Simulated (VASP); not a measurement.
Data:

```
CELL_PARAMETERS angstrom
      8.29171     0.00000     0.00000
      0.00000     4.00995     0.00000
      0.00000     0.00000     9.96661
ATOMIC_POSITIONS crystal
  Sb 0.62715 0.75000 0.37486
  Sb 0.37285 0.25000 0.62514
  Sb 0.87285 0.25000 0.87486
  Sb 0.12715 0.75000 0.12514
  S  0.84057 0.75000 0.04803
  S  0.15943 0.25000 0.95197
  S  0.65943 0.25000 0.54803
  S  0.34057 0.75000 0.45197
  I  0.01333 0.75000 0.66971
  I  0.98667 0.25000 0.33029
  I  0.48667 0.25000 0.16971
  I  0.51333 0.75000 0.83029
```

Calculation: LDA (Ceperley-Alder, Perdew-Zunger), VASP's LDA PAW potentials (set 64) (plane waves; VASP 6.6.1). Run with 400 eV cut-off, 3×6×3 Γ-centred mesh, tetrahedra with Blöchl corrections, potentials Sb S I.

The cores are frozen, which limits the accuracy of field gradients.

Q: Give the principal components of the electric field gradient (V/Å²) and the asymmetry η at each nucleus, with the axes ordered as |Vzz| ≥ |Vxx| ≥ |Vyy|.

A: 
| atom | Vxx | Vyy | Vzz | η |
|---|---|---|---|---|
| Sb1 | 84.0 | 64.8 | -148.7 | 0.13 |
| Sb2 | 84.0 | 64.8 | -148.7 | 0.13 |
| Sb3 | 84.0 | 64.8 | -148.7 | 0.13 |
| Sb4 | 84.0 | 64.8 | -148.7 | 0.13 |
| S5 | 52.7 | 7.2 | -59.9 | 0.76 |
| S6 | 52.7 | 7.2 | -59.9 | 0.76 |
| S7 | 52.7 | 7.2 | -59.9 | 0.76 |
| S8 | 52.7 | 7.2 | -59.9 | 0.76 |
| I9 | 239.1 | 46.7 | -285.7 | 0.67 |
| I10 | 239.1 | 46.7 | -285.7 | 0.67 |
| I11 | 239.1 | 46.7 | -285.7 | 0.67 |
| I12 | 239.1 | 46.7 | -285.7 | 0.67 |

The structure comes from a computed database's SbSI entry (Pnma, the paraelectric phase, not the ferroelectric one found at low temperature). It was relaxed first, which changed the volume by -13 %.
